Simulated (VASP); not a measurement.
A periodic (110) film of GaN (zinc blende) under uniaxial in-plane strain along [001], the other in-plane axis held at its unstrained length, normal axis and ions relaxed with PBEsol. Gaps from mBJ with SOC in VASP (PAW), over mesh and path in the film cell's folded zone.

```json
[
 {"strain (%)": "-1", "gap (eV)": "2.913"},
 {"strain (%)": "+1", "gap (eV)": "2.845"}
]
```

Question: Take the line through the two rows and predict the gap at -2 %.

Answer: The slope is -0.034 eV per cent, which gives 2.879 + (-0.034)(-2) = 2.95 eV. The run gave 2.91 eV, -0.04 eV from the line.

The compound is GaN in the zinc blende structure, a metastable form; wurtzite is the usual one.
